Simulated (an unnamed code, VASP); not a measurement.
# Cross-check of Nb (Nb(111)) between VASP and the unnamed code

Aim: how closely do two programs agree when they are given the same cell, functional and k mesh?

Calculated with the unnamed code; plane waves, with VASP 6.6.1 beside it; single point at PBE, single point at RPBE and single point at r2SCAN.

**1. The structure**

The cell holds 11 atoms: 11 Nb. Cell: a = 4.667 Å, b = 4.667 Å, c = 27.526 Å, α = 90.0°, β = 90.0°, γ = 60.0°. Vacuum lies along c.

Coordinates:

```xyz
11
Lattice="4.6669 0.0000 0.0000 2.3335 4.0417 0.0000 0.0000 0.0000 27.5263" Properties=species:S:1:pos:R:3
Nb    4.6669    2.6944    9.0000
Nb    0.0000    0.0000    9.9526
Nb    2.3335    1.3472   10.9053
Nb    4.6669    2.6944   11.8579
Nb    0.0000    0.0000   12.8105
Nb    2.3335    1.3472   13.7631
Nb    4.6669    2.6944   14.7158
Nb    0.0000    0.0000   15.6684
Nb    2.3335    1.3472   16.6210
Nb    4.6669    2.6944   17.5737
Nb    0.0000    0.0000   18.5263
```

**2. VASP: single point, PBE**

A single point gives forces, pressure and levels at one fixed geometry, so differences don't come from the geometry; what else differs is listed under the comparison.

Lines of VASP's logs that name or quote its potential files are left out.

Contents of INCAR:

```
SYSTEM = Nb
PREC = Normal
ENCUT = 350
EDIFF = 1E-06
NELM = 120
ISMEAR = 1
SIGMA = 0.02
LREAL = .FALSE.
ALGO = Normal
GGA = PE
NBANDS = 75
LORBIT = 11
LWAVE = .FALSE.
LCHARG = .FALSE.
KPAR = 4
IDIPOL = 3
LDIPOL = .TRUE.
DIPOL = 0.5 0.5 0.5
LVHAR = .TRUE.
LVACPOTAV = .TRUE.
```

Contents of POSCAR:

```
Nb
1.0
    4.6669047558      0.0000000000      0.0000000000
    2.3334523779      4.0416580756      0.0000000000
    0.0000000000      0.0000000000     27.5262794416
Nb
11
Direct
    0.6666666667      0.6666666667      0.3269602788
    0.0000000000      0.0000000000      0.3615682230
    0.3333333333      0.3333333333      0.3961761673
    0.6666666667      0.6666666667      0.4307841115
    0.0000000000      0.0000000000      0.4653920558
    0.3333333333      0.3333333333      0.5000000000
    0.6666666667      0.6666666667      0.5346079442
    0.0000000000      0.0000000000      0.5692158885
    0.3333333333      0.3333333333      0.6038238327
    0.6666666667      0.6666666667      0.6384317770
    0.0000000000      0.0000000000      0.6730397212
```

Contents of KPOINTS:

```
Automatic mesh
0
Gamma
6 6 1
0 0 0
```

PAW data sets: Nb_pv (PBE family, release 64).

Run with:

```sh
$ mpirun -np 4 vasp_std
```

Numbers of over 12 decimals in the logs are rounded to 6 here.

The log of the run:

```text
[banner, memory and clock lines left out]
running    4 mpi-ranks, on    1 nodes
 distrk:  each k-point on    1 cores,    4 groups
 distr:  one band on    1 cores,    1 groups

 POSCAR found type information on POSCAR Nb
 POSCAR found :  1 types and      11 ions
 LDA part: xc-table for (Slater+PW92), standard interpolation
 POSCAR, INCAR and KPOINTS ok, starting setup
 FFT: planning ... GRIDC
 FFT: planning ... GRID_SOFT
 FFT: planning ... GRID
 WAVECAR not read
 entering main loop
       N       E                     dE             d eps       ncg     rms          rms(c)
DAV:   1     0.118665460525E+04    0.11867E+04   -0.53407E+04  1386   0.111E+03
DAV:   2    -0.175777804538E+02   -0.12042E+04   -0.11648E+04  1137   0.616E+02
DAV:   3    -0.110373840195E+03   -0.92796E+02   -0.88008E+02  1644   0.140E+02
DAV:   4    -0.117639291991E+03   -0.72655E+01   -0.70231E+01  1580   0.403E+01
DAV:   5    -0.118079475584E+03   -0.44018E+00   -0.43119E+00  1788   0.871E+00    0.544E+01
DAV:   6    -0.154283723202E+03   -0.36204E+02   -0.28380E+02  1652   0.782E+01    0.352E+01
DAV:   7    -0.149618927531E+03    0.46648E+01   -0.71159E+02  1652   0.104E+02    0.230E+01
DAV:   8    -0.111137508721E+03    0.38481E+02   -0.16705E+02  1716   0.499E+01    0.204E+01
DAV:   9    -0.108864574385E+03    0.22729E+01   -0.19110E+01  1532   0.245E+01    0.161E+01
DAV:  10    -0.106426858768E+03    0.24377E+01   -0.59892E+00  1676   0.918E+00    0.119E+01
DAV:  11    -0.106131491735E+03    0.29537E+00   -0.44990E-01  1540   0.449E+00    0.105E+01
DAV:  12    -0.106062354344E+03    0.69137E-01   -0.51836E-02  1660   0.137E+00    0.997E+00
DAV:  13    -0.106008361065E+03    0.53993E-01   -0.65714E-03  1644   0.444E-01    0.978E+00
DAV:  14    -0.105264621980E+03    0.74374E+00   -0.55963E-01  1612   0.412E+00    0.673E+00
[...]
DAV:  31    -0.104811694981E+03   -0.15900E-04   -0.11015E-05  1340   0.130E-02    0.523E-03
DAV:  32    -0.104811699008E+03   -0.40277E-05   -0.61814E-07   828   0.692E-03    0.350E-03
DAV:  33    -0.104811700618E+03   -0.16099E-05   -0.21259E-07   756   0.292E-03    0.414E-03
DAV:  34    -0.104811708629E+03   -0.80112E-05   -0.10951E-06   852   0.385E-03    0.175E-03
DAV:  35    -0.104811710147E+03   -0.15176E-05   -0.25277E-07   812   0.270E-03    0.265E-03
DAV:  36    -0.104811711693E+03   -0.15460E-05   -0.91631E-08   756   0.214E-03    0.252E-03
DAV:  37    -0.104811717114E+03   -0.54212E-05   -0.26578E-07   772   0.392E-03    0.267E-03
DAV:  38    -0.104811717979E+03   -0.86447E-06   -0.13503E-07   756   0.252E-03
|                                                                             |
|           W    W    AA    RRRRR   N    N  II  N    N   GGGG   !!!           |
|           W    W   A  A   R    R  NN   N  II  NN   N  G    G  !!!           |
|           W    W  A    A  R    R  N N  N  II  N N  N  G       !!!           |
|           W WW W  AAAAAA  RRRRR   N  N N  II  N  N N  G  GGG   !            |
|           WW  WW  A    A  R   R   N   NN  II  N   NN  G    G                |
|           W    W  A    A  R    R  N    N  II  N    N   GGGG   !!!           |
|                                                                             |
|     Did not find any points to average over, which means that no vacuum     |
|     field-free region was found. Please increase the size of  your cell     |
|     in the dimension of the dipole correction to obtain accurate            |
|     workfunction values.                                                    |
|                                                                             |

   1 F= -.10481172E+03 E0= -.10481158E+03  d E =-.428495E-03
```

From OUTCAR (step 2):

```text
ion  position               nearest neighbor table
   1  0.667  0.667  0.327-   4 2.86   2 2.86   2 2.86   2 2.86   3 3.30   3 3.30   3 3.30
   2  0.000  0.000  0.362-   1 2.86   1 2.86   1 2.86   3 2.86   3 2.86   3 2.86   5 2.86   4 3.30
                             4 3.30   4 3.30
   3  0.333  0.333  0.396-   6 2.86   4 2.86   4 2.86   4 2.86   2 2.86   2 2.86   2 2.86   1 3.30
                             5 3.30   1 3.30   5 3.30   5 3.30   1 3.30
   4  0.667  0.667  0.431-   7 2.86   1 2.86   3 2.86   3 2.86   3 2.86   5 2.86   5 2.86   5 2.86
                             6 3.30   2 3.30   6 3.30   2 3.30   2 3.30   6 3.30
   5  0.000  0.000  0.465-   8 2.86   6 2.86   6 2.86   6 2.86   4 2.86   4 2.86   4 2.86   2 2.86
                             7 3.30   7 3.30   7 3.30   3 3.30   3 3.30   3 3.30
   6  0.333  0.333  0.500-   3 2.86   9 2.86   7 2.86   5 2.86   7 2.86   5 2.86   5 2.86   7 2.86
                             4 3.30   8 3.30   4 3.30   8 3.30   8 3.30   4 3.30
   7  0.667  0.667  0.535-   4 2.86   6 2.86   6 2.86   6 2.86   8 2.86   8 2.86   8 2.86  10 2.86
                             5 3.30   5 3.30   5 3.30   9 3.30   9 3.30   9 3.30
   8  0.000  0.000  0.569-   5 2.86  11 2.86   9 2.86   9 2.86   9 2.86   7 2.86   7 2.86   7 2.86
                             6 3.30  10 3.30   6 3.30  10 3.30   6 3.30  10 3.30
   9  0.333  0.333  0.604-   6 2.86   8 2.86   8 2.86   8 2.86  10 2.86  10 2.86  10 2.86  11 3.30
                             7 3.30   7 3.30  11 3.30  11 3.30   7 3.30
  10  0.667  0.667  0.638-  11 2.86  11 2.86  11 2.86   9 2.86   9 2.86   9 2.86   7 2.86   8 3.30
                             8 3.30   8 3.30
  11  0.000  0.000  0.673-   8 2.86  10 2.86  10 2.86  10 2.86   9 3.30   9 3.30   9 3.30

  LATTYP: Found a hexagonal cell.
 ALAT       =     4.6669047558
 C/A-ratio  =     5.8981875315

 Subroutine GETGRP returns: Found 12 space group operations
 (whereof  6 operations were pure point group operations)

The static configuration has the point symmetry C_3v.
 The point group associated with its full space group is D_3d.

 Found      7 irreducible k-points:

   k-points           NKPTS =      7   k-points in BZ     NKDIM =      7   number of bands    NBANDS=     75

   dimension x,y,z NGX =    24 NGY =   24 NGZ =  126
   dimension x,y,z NGXF=    48 NGYF=   48 NGZF=  252

   ENCUT  =  350.0 eV  25.72 Ry    5.07 a.u.   7.12  7.12 41.99*2*pi/ulx,y,z

   NELECT =     121.0000    total number of electrons

 k-points in reciprocal lattice and weights: Automatic mesh
   0.00000000  0.00000000  0.00000000       0.028
   0.16666667  0.00000000  0.00000000       0.167
   0.33333333  0.00000000  0.00000000       0.167
   0.50000000  0.00000000  0.00000000       0.083
   0.33333333  0.16666667  0.00000000       0.167
   0.50000000  0.16666667  0.00000000       0.333
  -0.33333333  0.33333333  0.00000000       0.056

 dipolmoment           0.000000      0.000000     -0.000000 electrons x Angstroem

 average (electrostatic) potential at core
       1 -40.7979       2 -40.1413       3 -40.3803       4 -40.1221       5 -40.0755
       6 -40.1387       7 -40.0755       8 -40.1221       9 -40.3803      10 -40.1413
      11 -40.7979

 E-fermi :  -0.0920

 k-point     1 :       0.0000    0.0000    0.0000
  band No.  band energies     occupation
    ...
     58      -0.6656      2.00000
     59      -0.5113      2.00000
     60      -0.5113      2.00000
     61      -0.3836      2.00000
     62      -0.3836      2.00000
     63       0.0347     -0.00000
     64       0.0347     -0.00000
     65       0.0677     -0.00000
     66       0.0986     -0.00000
     67       0.9730      0.00000
    ...

 k-point     2 :       0.1667    0.0000    0.0000
  band No.  band energies     occupation
    ...
     57      -0.5170      2.00000
     58      -0.3561      2.00000
     59      -0.3245      2.00000
     60      -0.2854      2.00000
     61      -0.1386      2.00470
     62      -0.0274     -0.00005
     63       0.0391     -0.00000
     64       0.1212     -0.00000
     65       0.2434     -0.00000
     66       0.5101      0.00000
    ...

 k-point     3 :       0.3333    0.0000    0.0000
  band No.  band energies     occupation
    ...
     56      -0.4745      2.00000
     57      -0.4449      2.00000
     58      -0.3994      2.00000
     59      -0.3461      2.00000
     60      -0.0965      1.37417
     61       0.1600     -0.00000
     62       0.1646     -0.00000
     63       0.4235      0.00000
     64       0.5044      0.00000
     65       0.5981      0.00000
    ...

  Total       -5.5649174     -5.5649174     -6.7070246      0.0000000      0.0000000      0.0000000
  in kB      -17.1724904    -17.1724904    -20.6968600      0.0000000      0.0000000      0.0000000
  external PRESSURE =     -18.3472803 kB  Pullay stress =       0.0000000 kB

  energy-cutoff  :      350.00
  volume of cell :      519.20
      direct lattice vectors                 reciprocal lattice vectors
     4.666904756  0.000000000  0.000000000     0.214274782 -0.123711603  0.000000000
     2.333452378  4.041658076  0.000000000     0.000000000  0.247423206  0.000000000
     0.000000000  0.000000000 27.526279442     0.000000000  0.000000000  0.036328920

 POSITION                                       TOTAL-FORCE (eV/Angst)
 -----------------------------------------------------------------------------------
      4.66690      2.69444      9.00000         0.000000     -0.000000      1.526584
      0.00000      0.00000      9.95263        -0.000000      0.000000      0.097322
      2.33345      1.34722     10.90526         0.000000     -0.000000     -1.057095
      4.66690      2.69444     11.85788         0.000000     -0.000000     -0.539866
      0.00000      0.00000     12.81051         0.000000      0.000000     -0.388018
      2.33345      1.34722     13.76314         0.000000     -0.000000     -0.000000
      4.66690      2.69444     14.71577        -0.000000     -0.000000      0.388018
      0.00000      0.00000     15.66840         0.000000     -0.000000      0.539866
      2.33345      1.34722     16.62102        -0.000000     -0.000000      1.057095
      4.66690      2.69444     17.57365        -0.000000     -0.000000     -0.097322
      0.00000      0.00000     18.52628        -0.000000      0.000000     -1.526584
 -----------------------------------------------------------------------------------
    total drift:                               -0.000000     -0.000000     -0.000000

  FREE ENERGIE OF THE ION-ELECTRON SYSTEM (eV)
  ---------------------------------------------------
  free  energy   TOTEN  =      -104.8117179786 eV

  energy  without entropy=     -104.8112894839  energy(sigma->0) =     -104.81157515

 vacuum level on the upper side and lower side of the slab         3.276         3.276

 total charge
# of ion       s       p       d       tot
------------------------------------------
    1        0.387   6.090   3.017   9.494
    2        0.431   6.206   3.133   9.770
    3        0.412   6.283   3.024   9.719
    4        0.419   6.317   3.090   9.825
    5        0.425   6.300   3.115   9.840
    6        0.433   6.311   3.086   9.831
    7        0.425   6.300   3.115   9.840
    8        0.419   6.317   3.090   9.825
    9        0.412   6.283   3.024   9.719
   10        0.431   6.206   3.133   9.770
   11        0.387   6.090   3.017   9.494
--------------------------------------------------
tot          4.580  68.704  33.844 107.128

[... 3 further parts left out ...]
```

[end of part 1 of 3]

[Lines on the potential files, build, host, timing and source positions are cut from VASP's logs without a mark.]

[Logs are printed without paths, hosts, clocks, repeated set-up lines and the standing remarks that a program may print on its own settings, such as how far it seeks lower states.]

[Hosts, paths, dates, database ids (printed as entryN), source tags and the programs' standing remarks are cut or masked in the printed files.]
